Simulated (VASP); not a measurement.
VASP runs on MoSe$_{2}$ (space group P6_3/mmc) share one base input (LDA (Ceperley-Alder, Perdew-Zunger), plane waves, VASP's LDA PAW potentials (set 64)) and change the settings named in each case.

**KPOINTS**
```
kpoints
0
gamma
  6 6 2
0 0 0
```

### INCAR
```
! general
SYSTEM  = MoSe2
PREC    = Accurate
ENCUT   = 300
LREAL   = .FALSE.
LASPH   = .TRUE.

! electronic loop
EDIFF   = 1E-6
NELM    = 100   ! most electronic steps
ALGO    = Normal   ! blocked Davidson
LMAXMIX = 4

! smearing
ISMEAR  = 0   ! Gaussian
SIGMA   = 0.01   ! width (eV)

! ions
ISIF    = 2

! output
LWAVE   = .FALSE.
LCHARG  = .FALSE.
```

POSCAR:
```
MoSe2
3.326040
  1.0000000000   0.0000000000   0.0000000000
 -0.5000000000   0.8660253635   0.0000000000
  0.0000000000   0.0000000000   4.1781999014
Mo Se
2 4
Cart
  0.0000000000   0.0000000000   1.0445499753
  0.0000000000   0.0000000000   3.1336499260
 -0.0000005000   0.5773505310   1.5415468536
  0.5000005000   0.2886748325   2.6366530478
  0.5000005000   0.2886748325   3.6306468043
 -0.0000005000   0.5773505310   0.5475530971
```

POTCAR, in this order: Mo_sv Se (LDA.64 set). Program: vasp_std.

```json
[
 {"change": "base run", "E(σ→0) (eV/atom)": "-7.5110", "pressure (GPa)": "-5.04", "gap on the mesh (eV)": "1.12"},
 {"change": "GGA = PE, POTCAR Mo_sv Se (PBE.64 set)", "E(σ→0) (eV/atom)": "-6.6569", "pressure (GPa)": "1.20", "gap on the mesh (eV)": "1.15"},
 {"change": "GGA = PS, POTCAR Mo_sv Se (PBE.64 set)", "E(σ→0) (eV/atom)": "-7.1965", "pressure (GPa)": "-2.86", "gap on the mesh (eV)": "1.15"},
 {"change": "GGA = RP, POTCAR Mo_sv Se (PBE.64 set)", "E(σ→0) (eV/atom)": "-6.2313", "pressure (GPa)": "3.34", "gap on the mesh (eV)": "1.17"},
 {"change": "GGA = RE, POTCAR Mo_sv Se (PBE.64 set)", "E(σ→0) (eV/atom)": "-6.2969", "pressure (GPa)": "2.76", "gap on the mesh (eV)": "1.17"},
 {"change": "GGA = 91, POTCAR Mo_sv Se (PBE.64 set)", "E(σ→0) (eV/atom)": "-6.6607", "pressure (GPa)": "1.64", "gap on the mesh (eV)": "1.15"}
]
```
 Energies of different potentials or functionals have different zeros.  At 300 eV the pressure can carry a Pulay error.

Left out are runs that ran out of time, are held back, or changed the cell or the kind of run, fixed moments of cells without a moment, rows past the twelfth, gaps on odd meshes, pressures of charged cells and columns that move by less than the noise.

The structure comes from a computed database's MoSe2 entry. Its layers are stacked with Mo directly above Mo (as in 2H-NbSe2), unlike the common 2H-MoSe2 of the same space group, where Mo sits above Se; how the two compare in energy isn't given here. The cell was not relaxed at this level.
